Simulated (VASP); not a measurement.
# Si24O49 (a cell with a defect) in VASP: single point with PBEsol

Aim: the single point of Si24O49 (a cell with a defect) with PBEsol.

Program: VASP 6.6.1. These are calculated values, not measurements. Logs are shortened: lines on timing, memory, paths and dates and some standing lists are left out, and cuts for length are marked.

**1. The cell of the first run**

The cell holds a defect, 73 atoms: a = 9.902 Å, b = 9.902 Å, c = 10.886 Å, α = 90.00°, β = 90.00°, γ = 120.00°.

**2. Single point, PBEsol, collinear spin**

Input file INCAR:

```
ALGO = Normal ; EDIFF = 1E-6
ENCUT = 520 ; GGA = PS
GGA_COMPAT = False ; ISIF = 2
ISMEAR = -1 ; ISPIN = 2
ISYM = 0 ; LASPH = True
LCHARG = True ; LELF = True
LORBIT = 11 ; LREAL = Auto
LVHAR = True ; LWAVE = False
MAGMOM = 0 0 0 0 0 0 0 0 0 0 0 0 0.25 0 0 0 0 0.25 0 0 0 0 0 0 0 0 0 0 0 0 0 0 0 0 0 0 0 0 0 0 0.25 0 0 0 0 0 0 0 0 0 0 0 0 0 0 0 0 0 0 0 0 0 0 0 0 0 0 0 0 0 0 0 0.25 ; NBANDS = 241
NCORE = 4 ; NELECT = 391.0
NELM = 200 ; PREC = Accurate
SIGMA = 0.05
```

Input file KPOINTS:

```
Automatic mesh
0
Gamma
  1 1 1
  0.25 0.25 0.25
```

Input file POSCAR:

```
Si24O49
1.0
    9.9016390000      0.0000000000      0.0000000000
   -4.9508190000      8.5750710000      0.0000000000
    0.0000000000      0.0000000000     10.8858800000
Si O
24 49
Direct
    0.2384140000      0.0005930000      0.1701220000
    0.2246780000      0.0030530000      0.6691090000
    0.2356090000      0.5007340000      0.1683390000
    0.2428170000      0.4925760000      0.6630090000
    0.7400120000      0.0082780000      0.1689670000
    0.7324890000      0.0008400000      0.6654370000
    0.7323520000      0.4942920000      0.1618640000
    0.7361660000      0.5009400000      0.6672390000
    0.0073450000      0.2337940000      0.3406410000
    0.0007060000      0.2352640000      0.8307250000
    0.9964070000      0.7321690000      0.3316700000
    0.9971800000      0.7378950000      0.8385600000
    0.4967770000      0.2432410000      0.3382270000
    0.4976320000      0.2354490000      0.8326330000
    0.5004040000      0.7476070000      0.3337710000
    0.4994360000      0.7356930000      0.8332170000
    0.2625330000      0.2625480000      0.0020160000
    0.2825930000      0.2595510000      0.4966980000
    0.2628050000      0.7633780000      0.0006780000
    0.2571070000      0.7593960000      0.5012350000
    0.7694200000      0.2724270000      0.9961450000
    0.7672410000      0.2676210000      0.4970790000
    0.7606970000      0.7627650000      0.0047400000
    0.7636830000      0.7657920000      0.4993250000
    0.2051200000      0.1296320000      0.1070910000
    0.1872890000      0.1312690000      0.6131870000
    0.1992390000      0.6269080000      0.1039000000
    0.2089890000      0.6212180000      0.6004760000
    0.7199820000      0.1441940000      0.1046660000
    0.7003450000      0.1290890000      0.6004350000
    0.6964820000      0.6271660000      0.1082180000
    0.7041600000      0.6300170000      0.6029580000
    0.3670700000      0.0745600000      0.2766770000
    0.3646580000      0.0749660000      0.7714630000
    0.3704060000      0.5876870000      0.2703930000
    0.3681170000      0.5725180000      0.7745750000
    0.8707810000      0.0761520000      0.2760980000
    0.8607750000      0.0746440000      0.7746370000
    0.8614650000      0.5719830000      0.2711170000
    0.8655970000      0.5779390000      0.7753660000
    0.4158620000      0.1982600000      0.4919510000
    0.4234650000      0.2938460000      0.9388050000
    0.4237780000      0.8034910000      0.4397930000
    0.4250180000      0.7913630000      0.9412670000
    0.9326990000      0.2924120000      0.4466600000
    0.9297930000      0.3020870000      0.9327390000
    0.9238000000      0.7919910000      0.4381070000
    0.9242180000      0.7894040000      0.9502270000
    0.1342410000      0.1968470000      0.3987640000
    0.1278190000      0.2027500000      0.8973150000
    0.1261820000      0.6990300000      0.3931910000
    0.1335430000      0.7096930000      0.8924670000
    0.6512930000      0.2300920000      0.3824430000
    0.6305620000      0.2066730000      0.8943030000
    0.6335420000      0.7187290000      0.3929650000
    0.6355590000      0.7112290000      0.8930770000
    0.0795160000      0.3674550000      0.2340660000
    0.0787550000      0.3620900000      0.7221760000
    0.0740110000      0.8645250000      0.2260520000
    0.0654450000      0.8747270000      0.7373320000
    0.5762800000      0.3449890000      0.2078780000
    0.5748300000      0.3705210000      0.7290300000
    0.5746580000      0.8816310000      0.2287250000
    0.5703640000      0.8669620000      0.7258200000
    0.2930760000      0.4249480000      0.0626690000
    0.3101080000      0.4215560000      0.5637630000
    0.2954070000      0.9251610000      0.0629270000
    0.2691350000      0.9090010000      0.5693250000
    0.8049540000      0.4394510000      0.0504540000
    0.7999540000      0.4272370000      0.5655770000
    0.7909630000      0.9250640000      0.0646540000
    0.7953360000      0.9261930000      0.5635800000
    0.4312450000      0.3666300000      0.3802790000
```

Potentials or basis: VASP PAW PBE potentials, release 64 (Si, O).

The run is started by

```bash
$ cat potpaw_PBE.64/Si/POTCAR potpaw_PBE.64/O/POTCAR > POTCAR
$ mpirun -np 4 vasp_std > vasp.out
```

OUTCAR:

```text
EDIFF = 1E-6
   ENCUT = 520
   GGA = PS
   ISIF = 2
   ISMEAR = -1
   ISPIN = 2
   ISYM = 0
   LASPH = True
   LORBIT = 11
   LREAL = Auto
   NELECT = 391.0
   NELM = 200
   PREC = Accurate

 ion  position               nearest neighbor table
   1  0.238  0.001  0.170-  33 1.60  25 1.62  59 1.63  67 1.63  17 3.08  13 3.09  11 3.09  19 3.09

   2  0.225  0.003  0.669-  26 1.61  60 1.63  68 1.63  34 1.64  18 2.97  12 3.08  14 3.09
   3  0.236  0.501  0.168-  57 1.61  35 1.61  27 1.62  65 1.62  19 3.08  17 3.09   9 3.10  15 3.11

   4  0.243  0.493  0.663-  66 1.60  58 1.62  28 1.62  36 1.63  10 3.08  16 3.09  18 3.11  20 3.12

   5  0.740  0.008  0.169-  29 1.61  37 1.62  63 1.62  71 1.62  15 3.06   9 3.09  23 3.11  21 3.12
[... 25 lines left out ...]
  18  0.283  0.260  0.497-  66 1.66  49 1.66  41 1.71  26 1.71  73 1.83  13 2.80   2 2.97   4 3.11
                             9 3.11
  19  0.263  0.763  0.001-  67 1.62  52 1.62  44 1.62  27 1.62  12 3.07   3 3.08  16 3.09   1 3.09

  20  0.257  0.759  0.501-  68 1.61  28 1.62  43 1.63  51 1.63  15 3.07  11 3.07   4 3.12
  21  0.769  0.272  0.996-  46 1.62  29 1.62  69 1.62  54 1.63   7 3.00  10 3.08  14 3.09   5 3.12

  22  0.767  0.268  0.497-  53 1.61  45 1.63  70 1.63  30 1.64   9 3.08   6 3.09   8 3.09  13 3.09

  23  0.761  0.763  0.005-  71 1.62  48 1.62  31 1.62  56 1.63   7 3.05  12 3.06  16 3.09   5 3.11
[... 50 lines left out ...]
  72  0.795  0.926  0.564-  24 1.62   6 1.62
  73  0.431  0.367  0.380-  13 1.71  18 1.83

IMPORTANT INFORMATION: All symmetrisations will be switched off!
NOSYMM: (Re-)initialisation of all symmetry stuff for point group C_1.

----------------------------------------------------------------------------------------

                                     Primitive cell

  volume of cell :     924.2902

  direct lattice vectors                    reciprocal lattice vectors
     9.901639000  0.000000000  0.000000000     0.100993381  0.058308549  0.000000000
    -4.950819000  8.575071000  0.000000000     0.000000000  0.116617110  0.000000000
     0.000000000  0.000000000 10.885880000     0.000000000  0.000000000  0.091862119

  length of vectors
     9.901639000  9.901638825 10.885880000     0.116617108  0.116617110  0.091862119

  position of ions in fractional coordinates (direct lattice)
     0.238414000  0.000593000  0.170122000
     0.224678000  0.003053000  0.669109000
     0.235609000  0.500734000  0.168339000
     0.242817000  0.492576000  0.663009000
[... 237 lines left out ...]

 Free energy of the ion-electron system (eV)
  ---------------------------------------------------
  ext. energy  EPLUGINS =         0.00000000
  ---------------------------------------------------
  free energy    TOTEN  =      -592.07294275 eV

  energy without entropy =     -592.07294231  energy(sigma->0) =     -592.07294253

 E-fermi :   2.6441     XC(G=0):  -9.4235

 val. band max:        1.8902477147   @ k =   0.5000   0.2500   0.2500
 cond. band min:       3.3980559127   @ k =  -0.2500  -0.2500   0.2500
 fundamental gap:      1.5078081980
 Fermi energy:         2.6440771961

 spin component 1

 k-point     1 :       0.2500    0.2500    0.2500
  band No.  band energies     occupation
      1     -18.2570      1.00000
      2     -18.1146      1.00000
      3     -18.0874      1.00000
      4     -18.0294      1.00000
      5     -17.9479      1.00000
      6     -17.9269      1.00000
[... 1249 lines left out ...]
    206       9.6445      0.00000
    207       9.7329      0.00000
 Fermi energy:         2.6440771961

 spin component 2

 k-point     1 :       0.2500    0.2500    0.2500
  band No.  band energies     occupation
      1     -18.2498      1.00000
      2     -18.1105      1.00000
      3     -18.0589      1.00000
      4     -18.0212      1.00000
      5     -17.9292      1.00000
      6     -17.8353      1.00000
[... 1249 lines left out ...]
    206       9.6460      0.00000
    207       9.7383      0.00000
 [bands above 207 left out]

------------------------ aborting loop because EDIFF is reached ----------------------------------------

  FORCE on cell =-STRESS in cart. coord.  units (eV):
  Direction    XX          YY          ZZ          XY          YZ          ZX
  --------------------------------------------------------------------------------------
  -------------------------------------------------------------------------------------
  Total       10.7739835     13.0857472     14.1307260      1.7112723     -1.4360218     -2.8753670
  in kB       18.6757707     22.6830135     24.4943942      2.9663429     -2.4892199     -4.9842005
  external PRESSURE =      21.9510595 kB  Pullay stress =       0.0000000 kB

 VOLUME and BASIS-vectors are now :
 -----------------------------------------------------------------------------
  energy-cutoff  :      520.00
  volume of cell :      924.29
      direct lattice vectors                 reciprocal lattice vectors
     9.901639000  0.000000000  0.000000000     0.100993381  0.058308549  0.000000000
    -4.950819000  8.575071000  0.000000000     0.000000000  0.116617110  0.000000000
     0.000000000  0.000000000 10.885880000     0.000000000  0.000000000  0.091862119

 POSITION                                       TOTAL-FORCE (eV/Angst)
 -----------------------------------------------------------------------------------
      2.35775      0.00509      1.85193        -0.020452     -0.011913     -0.010497
      2.20957      0.02618      7.28384         0.019682     -0.031443      0.014542
     -0.14613      4.29383      1.83252        -0.014652     -0.000439      0.001682
     -0.03437      4.22387      7.21744        -0.022655      0.004181      0.013798
      7.28635      0.07098      1.83935        -0.019390      0.003993     -0.004394
      7.24868      0.00720      7.24387        -0.014185     -0.007347      0.003087
[... 65 lines left out ...]
      3.28972      7.94217      6.13506         0.000545      0.015201     -0.011919
      2.45491      3.14388      4.13967        -0.047305      0.072696     -0.009113
 -----------------------------------------------------------------------------------
    total drift:                               -0.008664     -0.000368     -0.010286

  FREE ENERGIE OF THE ION-ELECTRON SYSTEM (eV)
  ---------------------------------------------------
  free  energy   TOTEN  =      -592.0729427547 eV

  energy  without entropy=     -592.0729423053  energy(sigma->0) =     -592.07294253

 total charge

# of ion       s       p       d       tot
------------------------------------------
    1        0.648   1.003   0.000   1.651
    2        0.648   0.994   0.000   1.642
    3        0.647   1.004   0.000   1.651
    4        0.648   1.005   0.000   1.654
    5        0.647   1.003   0.000   1.650
    6        0.647   1.000   0.000   1.647
[... 65 lines left out ...]
   72        1.546   3.685   0.000   5.231
   73        1.585   3.436   0.000   5.020
--------------------------------------------------
tot         91.297 203.733   0.000 295.030

 magnetization (x)

# of ion       s       p       d       tot
------------------------------------------
    1       -0.000  -0.000   0.000  -0.000
    2       -0.000  -0.000   0.000  -0.000
    3       -0.000  -0.000   0.000  -0.000
    4       -0.000  -0.000   0.000  -0.000
    5        0.000   0.000   0.000   0.000
    6        0.000   0.000   0.000   0.000
[... 65 lines left out ...]
   72        0.000   0.000   0.000   0.000
   73        0.005   0.425   0.000   0.430
--------------------------------------------------
tot          0.003   0.851   0.000   0.854
```

Wall time 52 min (4 MPI ranks of AMD EPYC 7R43 (Zen 3), shared host); peak memory 0.67 GiB.

Results:

```yaml
Free_energy: -592.0729 eV
Largest_force: 0.087 eV/Å
Net_moment: 1.00 μB per cell
Site_moments: Si -0.00, +0.00, -0.01 (each value once); O +0.00, +0.01, -0.00, +0.40, +0.02, +0.43 (each value once) μB
Valence_electrons_inside_the_program's_atomic_spheres: Si 1.65, 1.64, 1.66, 1.56, 1.55 (each value once); O 5.23, 5.19, 5.22, 5.24, 5.04, 5.21, 5.02 (each value once)
```

Forces on the atoms (eV/Å):
```
Si  -0.020 -0.012 -0.010
Si   0.020 -0.031  0.015
Si  -0.015  0.000  0.002
Si  -0.023  0.004  0.014
Si  -0.019  0.004 -0.004
Si  -0.014 -0.007  0.003
Si   0.003  0.023  0.000
Si  -0.015  0.002  0.005
Si  -0.011 -0.013 -0.011
Si   0.011 -0.023 -0.002
Si   0.005 -0.016  0.002
Si   0.005 -0.024  0.010
Si   0.041 -0.045 -0.026
Si   0.008 -0.010  0.003
Si   0.007 -0.016 -0.005
Si   0.004 -0.011  0.002
Si   0.003  0.013 -0.005
Si  -0.042  0.018 -0.006
Si   0.010  0.009 -0.006
Si   0.004  0.010  0.000
Si   0.003 -0.002 -0.001
Si   0.019  0.017  0.020
Si   0.000  0.020 -0.005
Si   0.007  0.010  0.000
O   -0.019  0.003  0.012
O   -0.055  0.054 -0.015
O   -0.018  0.004  0.014
O   -0.010  0.003  0.007
O   -0.012  0.015  0.003
O   -0.022  0.020 -0.003
O   -0.017 -0.006  0.018
O   -0.014  0.008  0.008
O    0.025  0.008  0.041
O   -0.003 -0.028  0.001
O    0.006 -0.010  0.012
O    0.001 -0.018  0.005
O    0.017 -0.013  0.017
O    0.004 -0.018  0.016
O    0.000 -0.019  0.010
O    0.005 -0.016  0.005
O    0.065 -0.041  0.035
O    0.019  0.009  0.011
O    0.014  0.011  0.015
O    0.016  0.006  0.010
O    0.013  0.009  0.015
O    0.015  0.011  0.009
O    0.021  0.005  0.010
O    0.020  0.006  0.017
O    0.051 -0.011  0.011
O    0.016 -0.009 -0.006
O    0.020 -0.011 -0.007
O    0.019 -0.009 -0.011
O   -0.019 -0.015 -0.035
O    0.016 -0.012 -0.010
O    0.011 -0.004 -0.008
O    0.019 -0.007 -0.005
O   -0.022 -0.011  0.001
O   -0.014  0.004 -0.017
O   -0.015  0.003 -0.019
O   -0.015  0.013 -0.019
O   -0.034 -0.048  0.007
O   -0.016 -0.002 -0.014
O   -0.021  0.000 -0.011
O   -0.020  0.001 -0.014
O   -0.002  0.016 -0.012
O    0.027 -0.006 -0.035
O   -0.006  0.021 -0.007
O   -0.010  0.017  0.003
O   -0.002  0.035 -0.014
O    0.002  0.011 -0.013
O    0.001  0.013 -0.011
O    0.001  0.015 -0.012
O   -0.047  0.073 -0.009
```

Caveat: the k points lie up to 0.73 Å⁻¹ apart; the cell carries a net charge on a neutralising background, which shifts energy and pressure; the cell is charged against a uniform background, so pressure and absolute levels hang on convention; the PAW data sets were made with another functional, which shifts forces and pressure a little.
